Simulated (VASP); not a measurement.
# NbB2 (P6/mmm) in VASP: single point with PBEsol

Aim: the single point of NbB2 with PBEsol.

Program: VASP 6.6.1. These are calculated values, not measurements. Logs are shortened: lines on timing, memory, paths and dates and some standing lists are left out, and cuts for length are marked.

## Step 1: The cell of the first run

Symmetry: P6/mmm, No. 191, hexagonal system. Conventional cell: a = 3.100 Å, b = 3.100 Å, c = 3.290 Å, α = 90.00°, β = 90.00°, γ = 120.00°. Within 3.3 Å of Nb (site symmetry 6/mmm) lie 12 B at 2.43 Å and 8 Nb at 3.10 to 3.29 Å. B (site symmetry -6m2) has 3 B at 1.79 Å and 6 Nb at 2.43 Å within 2.5 Å.

## Step 2: Single point, PBEsol

File INCAR:

```
PREC = Accurate
ENCUT = 500
EDIFF = 1E-6
ISMEAR = 0
SIGMA = 0.1
LREAL = False
LASPH = True
NELM = 120
ALGO = Normal
ISIF = 2
LWAVE = False
LCHARG = True
GGA = PS
LELF = True
LVHAR = True
NBANDS = 16
GGA_COMPAT = False
```

File KPOINTS:

```
Automatic mesh
0
Gamma
  15 15 12
```

File POSCAR:

```
NbB2
1.0
    3.1000000000      0.0000000000      0.0000000000
   -1.5500000000      2.6846788000      0.0000000000
    0.0000000000      0.0000000000      3.2900000000
Nb B
1 2
Direct
    0.0000000000      0.0000000000      0.0000000000
    0.3333333000      0.6666667000      0.5000000000
    0.6666667000      0.3333333000      0.5000000000
```

Potentials or basis: VASP PAW PBE potentials, release 64 (Nb_sv, B).

On the command line:

```bash
> cat potpaw_PBE.64/Nb_sv/POTCAR potpaw_PBE.64/B/POTCAR > POTCAR
> mpirun -np 1 vasp_std > vasp.out
```

OUTCAR:

```text
PREC = Accurate
   ENCUT = 500
   EDIFF = 1E-6
   ISMEAR = 0
   LREAL = False
   LASPH = True
   NELM = 120
   ISIF = 2
   GGA = PS

 ion  position               nearest neighbor table
   1  0.000  0.000  0.000-   2 2.43   3 2.43   2 2.43   3 2.43   3 2.43   3 2.43   2 2.43   2 2.43
                             3 2.43   3 2.43   2 2.43   2 2.43
   2  0.333  0.667  0.500-   3 1.79   3 1.79   3 1.79   1 2.43   1 2.43   1 2.43   1 2.43   1 2.43
                             1 2.43
   3  0.667  0.333  0.500-   2 1.79   2 1.79   2 1.79   1 2.43   1 2.43   1 2.43   1 2.43   1 2.43
                             1 2.43

  LATTYP: Found a hexagonal cell.
 ALAT       =     3.1000000000
 C/A-ratio  =     1.0612903226

  Lattice vectors:

 A1 = (   3.1000000000,   0.0000000000,   0.0000000000)
 A2 = (  -1.5500000000,   2.6846788000,   0.0000000000)
 A3 = (   0.0000000000,   0.0000000000,   3.2900000000)

Analysis of symmetry for initial positions (statically):
=====================================================================
 Subroutine PRICEL returns:
 Original cell was already a primitive cell.

 Routine SETGRP: Setting up the symmetry group for a
 hexagonal supercell.

 Subroutine GETGRP returns: Found 24 space group operations
 (whereof 24 operations were pure point group operations)
 out of a pool of 24 trial point group operations.

The static configuration has the point symmetry D_6h.

Analysis of symmetry for dynamics (positions and initial velocities):
=====================================================================
 Subroutine PRICEL returns:
 Original cell was already a primitive cell.

 Routine SETGRP: Setting up the symmetry group for a
 hexagonal supercell.

 Subroutine GETGRP returns: Found 24 space group operations
 (whereof 24 operations were pure point group operations)
 out of a pool of 24 trial point group operations.

The dynamic configuration has the point symmetry D_6h.

 Subroutine INISYM returns: Found 24 space group operations
 (whereof 24 operations are pure point group operations),
 and found     1 'primitive' translations

----------------------------------------------------------------------------------------

                                     Primitive cell

  volume of cell :      27.3810

  direct lattice vectors                    reciprocal lattice vectors
     3.100000000  0.000000000  0.000000000     0.322580645  0.186242019  0.000000000
    -1.550000000  2.684678800  0.000000000     0.000000000  0.372484038  0.000000000
     0.000000000  0.000000000  3.290000000     0.000000000  0.000000000  0.303951368

  length of vectors
     3.100000000  3.100000042  3.290000000     0.372484043  0.372484038  0.303951368

  position of ions in fractional coordinates (direct lattice)
     0.000000000  0.000000000  0.000000000
     0.333333300  0.666666700  0.500000000
     0.666666700  0.333333300  0.500000000

  ion indices of the primitive-cell ions
   primitive index   ion index
                 1           1
                 2           2
                 3           3

----------------------------------------------------------------------------------------

 KPOINTS: Automatic mesh

Automatic generation of k-mesh.
 Grid dimensions read from file:
 generate k-points for:   15   15   12

 Generating k-lattice:

  Cartesian coordinates                     Fractional coordinates (reciprocal lattice)
     0.021505376  0.012416135  0.000000000     0.066666667 -0.000000000  0.000000000
     0.000000000  0.024832269  0.000000000     0.000000000  0.066666667  0.000000000
     0.000000000  0.000000000  0.025329281     0.000000000  0.000000000  0.083333333

  Length of vectors
     0.024832270  0.024832269  0.025329281

  Shift w.r.t. Gamma in fractional coordinates (k-lattice)
     0.000000000  0.000000000  0.000000000

 Subroutine IBZKPT returns following result:
 ===========================================

 Found    189 irreducible k-points:

 Following reciprocal coordinates:
            Coordinates               Weight
  0.000000  0.000000  0.000000      1.000000
  0.066667  0.000000  0.000000      6.000000
  0.133333 -0.000000  0.000000      6.000000
  0.200000  0.000000  0.000000      6.000000
  0.266667 -0.000000  0.000000      6.000000
  0.333333 -0.000000  0.000000      6.000000
[... 16 lines left out ...]
  0.333333  0.200000  0.000000     12.000000
  0.400000  0.200000  0.000000      6.000000
 [... further k-points ...]
   k-points           NKPTS =    189   k-points in BZ     NKDIM =    189   number of bands    NBANDS=     16
   number of dos      NEDOS =    301   number of ions     NIONS =      3
   total plane-waves  NPLWV =  13824
   dimension x,y,z NGX =    24 NGY =   24 NGZ =   24
   dimension x,y,z NGXF=    48 NGYF=   48 NGZF=   48
   ions per type =               1   2
   NGX,Y,Z   is equivalent  to a cutoff of  12.87, 12.87, 12.13 a.u.
   NGXF,Y,Z  is equivalent  to a cutoff of  25.74, 25.74, 24.25 a.u.
 SYSTEM =  unknown system
   PREC   = accura    normal or accurate (medium, high low for compatibility)
   ISTART =      0    job   : 0-new  1-cont  2-samecut
   ICHARG =      2    charge: 1-file 2-atom 10-const
   ISPIN  =      1    spin polarized calculation?
   LNONCOLLINEAR =      F non collinear calculations
   LSORBIT =      F    spin-orbit coupling
   LASPH  =      T    aspherical Exc in radial PAW
   ENCUT  =  500.0 eV  36.75 Ry    6.06 a.u.   5.65  5.65  6.00*2*pi/ulx,y,z
   NELM   =    120;   NELMIN=  2; NELMDL= -5     # of ELM steps
   EDIFF  = 0.1E-05   stopping-criterion for ELM
   LREAL  =      F    real-space projection
[... 7 lines left out ...]
   TEBEG  =    0.0;   TEEND  =   0.0 temperature during run
   PSTRESS=    0.0 pullay stress
   NELECT =      19.0000    total number of electrons
   NUPDOWN=      -1.0000    fix difference up-down
   EMIN   =  10.00;   EMAX   =-10.00  energy-range for DOS
   EFERMI =   0.00;   METHOD = LEGACY
   ISMEAR =     0;   SIGMA  =   0.10  broadening in eV -4-tet -1-fermi 0-gaus
   EFERMI_NEDOS =   21; number of points for ismear=-14 and -15
   IALGO  =     38    algorithm
   IMIX   =      4    mixing-type and parameters
     AMIX     =   0.40;   BMIX     =  1.00
     AMIX_MAG =   1.60;   BMIX_MAG =  1.00
  volume/ion in A,a.u.               =       9.13        61.59
  Fermi-wavevector in a.u.,A,eV,Ry     =   1.449359  2.738892 28.580974  2.100642
  Thomas-Fermi vector in A             =   2.567095
   LORBIT       =      0    0 simple, 1 ext, 2 COOP (PROOUT), +10 PAW based schemes
   GGA     = PS    functional components
   LHFCALC =     F    Hartree Fock is set to
   AEXX    =    0.0000 exact exchange contribution
   IVDW    =     0    specifies the selected vdW correction
   LEPSILON=     F    determine dielectric tensor
   LRPA    =     F    only Hartree local field effects (RPA)
 non-spin polarized calculation
 Gauss-broadening in eV      SIGMA  =   0.10
  energy-cutoff  :      500.00
  volume of cell :       27.38
 maximum number of plane-waves:       719
 NGX is ok and might be reduce to    24
   NGX = 11   NGY = 11   NGZ = 11

 number of electron      19.0000000 magnetization

 Free energy of the ion-electron system (eV)
  ---------------------------------------------------
  ext. energy  EPLUGINS =         0.00000000
  ---------------------------------------------------
  free energy    TOTEN  =       -27.40766164 eV

  energy without entropy =      -27.40301512  energy(sigma->0) =      -27.40533838

 E-fermi :  12.6085     XC(G=0): -13.2232

 val. band max:       12.5869365315   @ k =   0.2667   0.2000   0.2500
 cond. band min:      12.6088136925   @ k =   0.3333   0.0667   0.1667
 fundamental gap:      0.0218771609
 Fermi energy:        12.6084937304

 k-point     1 :       0.0000    0.0000    0.0000
  band No.  band energies     occupation
      1     -43.0417      2.00000
      2     -19.2482      2.00000
      3     -18.8051      2.00000
      4     -18.8051      2.00000
      5      -1.7394      2.00000
      6       8.1865      2.00000
[... 8 lines left out ...]
     15      16.8342      0.00000
     16      16.8901      0.00000

 k-point     2 :       0.0667    0.0000    0.0000
  band No.  band energies     occupation
      1     -43.0378      2.00000
      2     -19.2425      2.00000
      3     -18.8398      2.00000
      4     -18.8129      2.00000
      5      -1.6470      2.00000
      6       7.9522      2.00000
[... 8 lines left out ...]
     15      17.3934      0.00000
     16      17.5798      0.00000

 k-point     3 :       0.1333   -0.0000    0.0000
  band No.  band energies     occupation
      1     -43.0268      2.00000
      2     -19.2266      2.00000
      3     -18.9370      2.00000
      4     -18.8348      2.00000
      5      -1.3765      2.00000
      6       7.3439      2.00000
[... 8 lines left out ...]
     15      18.2209      0.00000
     16      18.8497      0.00000

 k-point     4 :       0.2000    0.0000    0.0000
  band No.  band energies     occupation
      1     -43.0106      2.00000
      2     -19.2030      2.00000
      3     -19.0775      2.00000
      4     -18.8668      2.00000
      5      -0.9454      2.00000
      6       6.5335      2.00000
[... 8 lines left out ...]
     15      18.7853      0.00000
     16      19.5771      0.00000

 k-point     5 :       0.2667   -0.0000    0.0000
  band No.  band energies     occupation
      1     -42.9918      2.00000
      2     -19.2352      2.00000
      3     -19.1758      2.00000
      4     -18.9033      2.00000
      5      -0.3782      2.00000
      6       5.6408      2.00000
[... 8 lines left out ...]
     15      18.9805      0.00000
     16      21.1627      0.00000

 k-point     6 :       0.3333   -0.0000    0.0000
  band No.  band energies     occupation
      1     -42.9738      2.00000
      2     -19.3825      2.00000
      3     -19.1496      2.00000
      4     -18.9380      2.00000
      5       0.2980      2.00000
      6       4.7241      2.00000
[... 8 lines left out ...]
     15      19.7805      0.00000
     16      21.8000      0.00000

 k-point     7 :       0.4000    0.0000    0.0000
  band No.  band energies     occupation
      1     -42.9597      2.00000
      2     -19.4955      2.00000
      3     -19.1291      2.00000
      4     -18.9649      2.00000
      5       1.0514      2.00000
      6       3.8157      2.00000
[... 8 lines left out ...]
     15      20.7245      0.00000
     16      20.8404      0.00000

 k-point     8 :       0.4667    0.0000    0.0000
  band No.  band energies     occupation
      1     -42.9520      2.00000
      2     -19.5566      2.00000
      3     -19.1178      2.00000
      4     -18.9796      2.00000
      5       1.8036      2.00000
      6       2.9880      2.00000
[... 8 lines left out ...]
     15      20.0488      0.00000
     16      21.3802      0.00000

 k-point     9 :       0.0667    0.0667    0.0000
  band No.  band energies     occupation
      1     -43.0304      2.00000
      2     -19.2317      2.00000
      3     -18.9046      2.00000
      4     -18.8289      2.00000
      5      -1.4655      2.00000
      6       7.5499      2.00000
[... 8 lines left out ...]
     15      18.0003      0.00000
     16      18.4068      0.00000
[... 172 lines left out ...]
 k-point    19 :       0.3333    0.1333    0.0000
  band No.  band energies     occupation
      1     -42.9554      2.00000
      2     -19.4687      2.00000
      3     -19.1228      2.00000
      4     -19.0400      2.00000
      5       1.2937      2.00000
      6       3.9511      2.00000
[... 8 lines left out ...]
     15      20.3229      0.00000
     16      21.4273      0.00000

 k-point    20 :       0.4000    0.1333    0.0000
  band No.  band energies     occupation
      1     -42.9483      2.00000
      2     -19.5174      2.00000
      3     -19.1125      2.00000
      4     -19.0612      2.00000
      5       2.0760      2.00000
      6       3.1228      2.00000
[... 8 lines left out ...]
     15      20.9029      0.00000
     16      21.0778      0.00000

 k-point    21 :       0.2000    0.2000    0.0000
  band No.  band energies     occupation
      1     -42.9695      2.00000
      2     -19.3491      2.00000
      3     -19.1434      2.00000
      4     -19.0198      2.00000
      5       0.4728      2.00000
      6       5.0560      2.00000
[... 8 lines left out ...]
     15      19.7149      0.00000
     16      21.4219      0.00000

 k-point    22 :       0.2667    0.2000    0.0000
  band No.  band energies     occupation
      1     -42.9562      2.00000
      2     -19.4179      2.00000
      3     -19.1240      2.00000
      4     -19.0858      2.00000
      5       1.1877      2.00000
      6       4.4470      2.00000
[... 8 lines left out ...]
     15      20.0417      0.00000
     16      22.0831      0.00000

 k-point    23 :       0.3333    0.2000    0.0000
  band No.  band energies     occupation
      1     -42.9472      2.00000
      2     -19.4608      2.00000
      3     -19.1339      2.00000
      4     -19.1109      2.00000
      5       1.9790      2.00000
      6       3.7005      2.00000
[... 8 lines left out ...]
     15      20.6465      0.00000
     16      21.9980      0.00000

 k-point    24 :       0.4000    0.2000    0.0000
  band No.  band energies     occupation
      1     -42.9440      2.00000
      2     -19.4752      2.00000
      3     -19.1515      2.00000
      4     -19.1062      2.00000
      5       2.6738      2.00000
      6       3.0110      2.00000
[... 8 lines left out ...]
     15      21.1110      0.00000
     16      21.7769      0.00000

 [... further k-points ...]

------------------------ aborting loop because EDIFF is reached ----------------------------------------

  FORCE on cell =-STRESS in cart. coord.  units (eV):
  Direction    XX          YY          ZZ          XY          YZ          ZX
  --------------------------------------------------------------------------------------
  -------------------------------------------------------------------------------------
  Total       -0.2272445     -0.2272445     -0.1379994      0.0000000      0.0000000     -0.0000000
  in kB      -13.2970091    -13.2970096     -8.0749120      0.0000000      0.0000000     -0.0000000
  external PRESSURE =     -11.5563102 kB  Pullay stress =       0.0000000 kB

 VOLUME and BASIS-vectors are now :
 -----------------------------------------------------------------------------
  energy-cutoff  :      500.00
  volume of cell :       27.38
      direct lattice vectors                 reciprocal lattice vectors
     3.100000000  0.000000000  0.000000000     0.322580645  0.186242019  0.000000000
    -1.550000000  2.684678800  0.000000000     0.000000000  0.372484038  0.000000000
     0.000000000  0.000000000  3.290000000     0.000000000  0.000000000  0.303951368

 POSITION                                       TOTAL-FORCE (eV/Angst)
 -----------------------------------------------------------------------------------
      0.00000      0.00000      0.00000         0.000000      0.000000     -0.000000
     -0.00000      1.78979      1.64500        -0.000000      0.000000      0.000000
      1.55000      0.89489      1.64500         0.000000     -0.000000     -0.000000
 -----------------------------------------------------------------------------------
    total drift:                               -0.000000      0.000000     -0.000000

  FREE ENERGIE OF THE ION-ELECTRON SYSTEM (eV)
  ---------------------------------------------------
  free  energy   TOTEN  =       -27.4076616372 eV

  energy  without entropy=      -27.4030151162  energy(sigma->0) =      -27.40533838
```

Run time: 35 s. Hardware: 1 thread of Intel Xeon (Emerald Rapids), shared host; peak memory 0.2 GiB.

Results:

```yaml
Free_energy: -27.4077 eV
Pressure: -1.2 GPa
Band_gap_on_the_k_mesh: zero (an odd number of electrons rules out a gap without spin polarisation)
```

Stress tensor (GPa, compression positive):
```
-1.33  0.00  0.00
 0.00 -1.33  0.00
 0.00  0.00 -0.81
```

Caveat: the PAW data sets were made with another functional, which shifts forces and pressure a little; an odd number of electrons without spin polarisation forces a metal; a magnetic or distorted state may lie lower.

The gap in the log of VASP goes by the Fermi energy; the results here count the filled bands.